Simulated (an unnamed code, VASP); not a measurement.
**K2LiBrF2 in two plane-wave programs**

Aim: how closely do two programs agree when they are given the same cell, functional and k mesh? The cell is generated by rule, not measured, and may not be a known phase. Of the first pair: The cell is taken from a series of runs on this material, whose earlier steps may have relaxed, scaled, displaced or heated it; both programs get it as it stands.

Method: plane waves, with VASP 6.6.1 beside it; PBEsol, in the unnamed code.

## 1. Starting point

The structure is tetragonal, space group I4mm (No. 107). Conventional cell: a = 3.652 Å, b = 3.652 Å, c = 19.065 Å, α = 90.00°, β = 90.00°, γ = 90.00°. Nearest to Br lie 4 Li at 2.70 Å and 2 K at 3.18 to 3.23 Å. Nearest to F lie 5 K at 2.54 to 2.65 Å. F has 1 Li at 1.82 Å and 4 K at 2.64 Å nearest. Nearest to K lie 4 F at 2.65 Å and 1 Br at 3.23 Å. Nearest to K lie 5 F at 2.54 to 2.64 Å and 1 Br at 3.18 Å. Nearest to Li lie 1 F at 1.82 Å and 4 Br at 2.70 Å. Farther neighbours and most contacts between anions are not listed.

## 2. The unnamed code: relaxation of cell and atoms, PBEsol, pair 1

The unnamed code runs on its default PAW (the set named soft_2) files.

The relaxed volume is the usual yardstick between codes: in a stiff, nearly cubic crystal its relative difference is about their pressure difference at one cell divided by the bulk modulus.

File input.yaml:

```yaml
crystal:
  lattice:
    - [-1.826038836, 1.826038836, 9.5323836268]
    - [1.826038836, -1.826038836, 9.5323836268]
    - [1.826038836, 1.826038836, -9.5323836268]
  atoms:
    - { symbol: Br, position: [0.8265187878, 0.8265187878, 0.0] }
    - { symbol: F, position: [0.5263358724, 0.5263358724, 0.0] }
    - { symbol: F, position: [0.1891779669, 0.1891779669, 0.0] }
    - { symbol: K, position: [0.9960983386, 0.9960983386, 0.0] }
    - { symbol: K, position: [0.6595582816, 0.6595582816, 0.0] }
    - { symbol: Li, position: [0.2844565879, 0.2844565879, 0.0] }
kpoints:
  mp_grid: { grid: [8, 8, 8] }
hamiltonian:
  xc: pbesol
scf:
  occupations: { method: fixed }
output:
  forces: true
  stress: true
  eigenvalues: true
relax:
  adjacent_minimum: "off"
  f_tol: 0.001
  max_steps: 60
  cell: { stress_tol: 0.01 }
```

The run is started by

```sh
$ dft run input.yaml --threads 8 --pin off --max-ram 14336MiB --backend cpu --events-out ev --progress --plain --runs-dir out
```

Numbers of over 12 decimals in the logs are rounded to 6 here.

Log:

```text
basis.fft_grid_basis auto: the FFT boxes are laid along the combinations [[1, 0, 1], [0, 1, 1], [0, 0, 1]] of the cell's own vectors, 3.652, 3.652 and 9.876 Å long. The dense box has 25×25×72 points. Along the cell's own vectors, as sized, it would have 72×72×72, 8.29 times as many. Of the 8 symmetry operations that the crystal satisfies within crystal.symmetry.tolerance (time reversal apart; of a slab, those that ke [...]
Engine: dft, x86_64-unknown-linux-gnu
Pseudopotentials: kind: paw
Pseudopotential: Br, paw, valence charge 7, recommended cutoff 420 eV (normal), Br.paw
Pseudopotential: F, paw, valence charge 7, recommended cutoff 420 eV (normal), F.paw
Pseudopotential: K, paw, valence charge 9, recommended cutoff 420 eV (normal), K.paw
Pseudopotential: Li, paw, valence charge 3, recommended cutoff 420 eV (normal), Li.paw
Functional definition: PBEsol
  exchange = pbesol_x
  correlation = pbesol_c
Crystal: 6 atoms, lattice volume = 127.140 Å³
Basis set: ecut = 420 eV, 2467 PW (Γ), FFT grids on a1+a3, a2+a3, a3, exchange–correlation on 50×50×144 points (8 copies of the dense FFT grid, shifted against one another)
Bands: 27, of which v1, the nominal top of the filled ones, is band 21 counted from 1 (20 counted from 0)
Symmetry: 8 space group operations
Space group: I4mm (ITA 107), of the structure as read, at distance tolerance 5.0e-5 Å
k-points: 59 of 512 (time reversal used)
Non-local potential: Br, projectors of the file, l = 0: 2, l = 1: 2, l = 2: 2
Non-local potential: F, projectors of the file, l = 0: 2, l = 1: 2, l = 2: 1
Non-local potential: K, projectors of the file, l = 0: 3, l = 1: 2, l = 2: 2
Non-local potential: Li, projectors of the file, l = 0: 3, l = 1: 2, l = 2: 1
PAW form: soft (Blöchl's): semilocal exchange-correlation on the pseudo side does not see the compensation charge
PAW frozen core: Br, regenerated for the run's functional, and the local potential with it (the file was generated under x = pbe(κ = 0.804, μ = 0.219515), c = pbe(β = 0.066725))
PAW frozen core: F, regenerated for the run's functional, and the local potential with it (the file was generated under x = pbe(κ = 0.804, μ = 0.219515), c = pbe(β = 0.066725))
PAW frozen core: K, regenerated for the run's functional, and the local potential with it (the file was generated under x = pbe(κ = 0.804, μ = 0.219515), c = pbe(β = 0.066725))
PAW one-centre angular grid: Br, 110 points (default); XC on 64 Gauss nodes
PAW one-centre angular grid: F, 110 points (default); XC on 64 Gauss nodes
PAW one-centre angular grid: K, 110 points (default); XC on 64 Gauss nodes
PAW one-centre angular grid: Li, 110 points (default); XC on 64 Gauss nodes
Initial density: superposition of atomic densities (neutral atoms: chi_scale 0, normalization atom), corrected by the library's trained network
Initial wavefunctions: pseudopotential atomic-orbital guess
Functional: x = pbesol(κ = 0.804, μ = 0.123457), c = pbesol(β = 0.046)
SCF iter   1: F=—  HF=-7580.869445 eV  |F-HF|=—  |Δ(HF+E_count)|=         —  Δρ=7.80e-3  dr2=5.68e-2  ethr=1.77e-3  ⟨swp⟩=5.4  Hψ=6721  notcnv=0  defer=229
preconditioner: auto → Resta (q_TF=auto, 2.268 Å⁻¹)  ε∞=2.8  [insulator: Δε(μ)=4.172 eV  Ē_g=14.921 eV  n_scr=22 (ndim 8)  ℏωp=19.8 eV  f_vac=0.131  ε∞_Penn≈2.8]
SCF iter   2: F=—  HF=-7580.854162 eV  |F-HF|=—  |Δ(HF+E_count)|=   1.53e-2  Δρ=2.53e-3  dr2=5.67e-3  ethr=1.35e-4  ⟨swp⟩=2.0  Hψ=3248  notcnv=0  defer=234
SCF iter   3: F=—  HF=-7580.852859 eV  |F-HF|=—  |Δ(HF+E_count)|=   1.30e-3  Δρ=7.05e-4  dr2=1.16e-3  ethr=1.35e-5  ⟨swp⟩=2.0  Hψ=2617  notcnv=0  defer=235
SCF iter   4: F=—  HF=-7580.852653 eV  |F-HF|=—  |Δ(HF+E_count)|=   2.06e-4  Δρ=2.14e-4  dr2=1.27e-4  ethr=2.75e-6  ⟨swp⟩=2.2  Hψ=2322  notcnv=0  defer=234
SCF iter   5: F=—  HF=-7580.852648 eV  |F-HF|=—  |Δ(HF+E_count)|=   5.69e-6  Δρ=1.82e-4  dr2=2.93e-5  ethr=3.02e-7  ⟨swp⟩=2.0  Hψ=2626  notcnv=0  defer=235
SCF iter   6: F=—  HF=-7580.852568 eV  |F-HF|=—  |Δ(HF+E_count)|=   8.01e-5  Δρ=3.83e-5  dr2=1.93e-6  ethr=6.99e-8  ⟨swp⟩=2.0  Hψ=2562  notcnv=0  defer=187
SCF iter   7: F=—  HF=-7580.852568 eV  |F-HF|=—  |Δ(HF+E_count)|=   5.58e-7  Δρ=9.19e-6  dr2=1.59e-7  ethr=4.59e-9  ⟨swp⟩=2.0  Hψ=2317  notcnv=0  defer=193
SCF iter   8: F=-7580.852568 eV  HF=-7580.852568 eV  |F-HF|=1.45e-8  |Δ(HF+E_count)|=   1.21e-7  Δρ=2.32e-6  dr2=9.88e-9  ethr=2.38e-10  ⟨swp⟩=11.5  Hψ=9381  notcnv=0
SCF 1 converged in 8 iterations: F = -7580.852568 eV  dr2 = 9.88e-9
[...]
SCF iter   4: F=—  HF=-7580.852438 eV  |F-HF|=—  |Δ(HF+E_count)|=   4.78e-7  Δρ=3.58e-5  dr2=9.81e-7  ethr=5.58e-9  ⟨swp⟩=2.0  Hψ=2438  notcnv=0  defer=96
SCF iter   5: F=—  HF=-7580.852437 eV  |F-HF|=—  |Δ(HF+E_count)|=   2.43e-7  Δρ=5.55e-6  dr2=3.69e-8  ethr=2.33e-9  ⟨swp⟩=2.0  Hψ=2372  notcnv=0  defer=96
SCF iter   6: F=—  HF=-7580.852438 eV  |F-HF|=—  |Δ(HF+E_count)|=   2.31e-8  Δρ=2.06e-6  dr2=7.27e-9  ethr=8.80e-11  ⟨swp⟩=2.0  Hψ=2349  notcnv=0  defer=96
SCF iter   7: F=—  HF=-7580.852438 eV  |F-HF|=—  |Δ(HF+E_count)|=  1.63e-10  Δρ=9.58e-7  dr2=1.21e-9  ethr=1.73e-11  ⟨swp⟩=2.0  Hψ=2028  notcnv=0  defer=96
SCF iter   8: F=-7580.852438 eV  HF=-7580.852438 eV  |F-HF|=1.51e-10  |Δ(HF+E_count)|=  2.77e-10  Δρ=6.57e-7  dr2=3.77e-10  ethr=1.35e-12  ⟨swp⟩=8.9  Hψ=8535  notcnv=0
SCF 3 converged in 8 iterations: F = -7580.852438 eV  dr2 = 3.77e-10
relax step   3: F+E_penalty+E_count = -7580.85243752 eV  Δ(F+E_penalty+E_count) = +4.130e-5 eV  max|allowed force component| = 9.534e-3 eV/Å  Δτ_max = 0.0053 Å  P = -0.006 GPa  Ω = 127.229 Å³  energy of the carried Pulay correction = -1.158e-4 eV  (8 SCF iters, dr2 threshold 5.67e-10 eV, rejected (line search))
[...]
relax step   4: F+E_penalty+E_count = -7580.85250227 eV  Δ(F+E_penalty+E_count) = -2.345e-5 eV  max|allowed force component| = 5.573e-4 eV/Å  Δτ_max = 0.0016 Å  P = -0.002 GPa  Ω = 127.199 Å³  energy of the carried Pulay correction = -7.729e-5 eV  (10 SCF iters, accepted)
[...]
relax step   5: F+E_penalty+E_count = -7580.85260407 eV  Δ(F+E_penalty+E_count) = -1.018e-4 eV  max|allowed force component| = 5.522e-4 eV/Å  Δτ_max = 0.0000 Å  P = -0.000 GPa  Ω = 127.199 Å³  stress off target by 3.34e-3 GPa  SCF on the basis re-selected at this cell (its energy is not comparable with the rows above)  (7 SCF iters)
basis re-selected at this cell: Δ(F+E_penalty+E_count) = -1.018e-4 eV, ΔP = +0.001 GPa vs the last step (what re-selecting the basis moved, of the pressure what is left beyond the Pulay correction that the steps carried, after the strain that the cell walked since its last selection, with what the two solves' SCF thresholds leave and, on support functions, any second-order correction that the steps lacked; it is no m [...]
SCF converged after 7 iterations
Free energy (F): -7580.852604 eV
Harris-Foulkes:  -7580.852604 eV  (|F-HF|=0.00e0)
Internal energy: -7580.852604 eV  (E = F + TS)
E sigma→0 (E₀):  -7580.852604 eV
Fermi energy:    2.246050 eV
--- Per-component energies (eV) ---
  E_band       = -384.334547
  E_kinetic    = 1078.584019
  E_local      = -3129.557215  (includes V_loc(G=0)·N_el)
  E_nonlocal   = 212.116500
  E_hartree    = 1159.712904
  E_xc         = -699.315342
  E_vxc        = -651.555595  (∫ρ·V_xc dr)
  E_paw        = -4133.014483  (= ΣΔE_a)
  E_vpaw       = -213.352123  (= ΣTr[D̂ρ^β])
  E_aug_tail   = 0.004060  (compensation charges beyond the density's cutoff)
  E_ewald      = -2069.775973
  E_core_change = 0.392926  (= ΣΔE_core)
  E_smearing   = -0.000000  (= −TS)
  E_closure    = -0.000000  (closes the sum)
  Σ components = -7580.852604   (vs F -7580.852604, Δ=0.00e0)
--- Forces (eV/Å), atoms counted from 1 ---
  atom   1  Br    -0.00000000    -0.00000000    -0.00041473
  atom   2  F      0.00000000     0.00000000    -0.00055220
  atom   3  F     -0.00000000     0.00000000     0.00043235
  atom   4  K     -0.00000000     0.00000000     0.00017123
  atom   5  K      0.00000000     0.00000000     0.00046440
  atom   6  Li    -0.00000000     0.00000000    -0.00010098
  max |Σ_I F_I| component: 5.87e-8 eV/Å
--- Stress (GPa, compression-positive) ---
       -0.002050       0.000000      -0.000000
        0.000000      -0.002050      -0.000000
       -0.000000       0.000000       0.003338
  P = ⅓ Tr σ = -0.0003 GPa (-0.003 kbar)
--- Band table (eV; the first three rows and the last of 59) ---
  k-point 0: bands = [... 17 lower, 0.5335, 0.7206, 1.8579, 1.8579, 6.3085, 8.0112, 9.1340, 9.2132, ... 2 higher]
  k-point 1: bands = [... 17 lower, 0.4879, 0.8030, 1.4365, 1.4835, 6.9059, 8.4436, 9.5087, 9.6056, ... 2 higher]
  k-point 2: bands = [... 17 lower, 0.4008, 0.7020, 0.7731, 0.9939, 8.1098, 8.8428, 9.7739, 9.8679, ... 2 higher]
  k-point 58: bands = [... 17 lower, 0.5331, 0.5691, 1.8576, 1.8576, 6.9310, 7.2012, 9.1096, 9.4718, ... 2 higher]
--- Relaxed structure (4 steps of the walk, 3 accepted, 1 SCFs on fresh bases) ---
  F+E_penalty+E_count = -7580.85260407 eV   max|allowed force component| = 5.522e-4 eV/Å   (the final SCF, on the basis selected at the relaxed cell)
  cell:  # Å, volume = 127.1994 Å³
    - [-1.825713, 1.825713, 9.540254]
    - [1.825713, -1.825713, 9.540254]
    - [1.825713, 1.825713, -9.540254]
  atoms:
    - { symbol: Br, position: [0.826498, 0.826498, 0] }
    - { symbol: F, position: [0.526399, 0.526399, 0] }
    - { symbol: F, position: [0.189225, 0.189225, 0] }
    - { symbol: K, position: [0.996038, 0.996038, 0] }
    - { symbol: K, position: [0.659562, 0.659562, 0] }
    - { symbol: Li, position: [0.284424, 0.284424, 0] }
```

The job ended after 25 s (8 threads of AMD EPYC 7R43 (Zen 3), shared host; peak memory 0.66 GiB).

In the SCF lines HF is the Harris–Foulkes energy and dr2 the Hartree energy of the density residual, in eV; the loop may stop once dr2 is under the threshold and the program's other checks hold. Hψ counts applications of the Hamiltonian.

(Continued in part 2 of 2.)

[Lines on the potential files, build, host, timing and source positions are cut from VASP's logs without a mark.]

[Logs are printed without paths, hosts, clocks, repeated set-up lines and the standing remarks that a program may print on its own settings, such as how far it seeks lower states.]

[Hosts, paths, dates, database ids (printed as entryN), source tags and the programs' standing remarks are cut or masked in the printed files.]

[VASP runs that did not converge can be left out without a line of their own.]
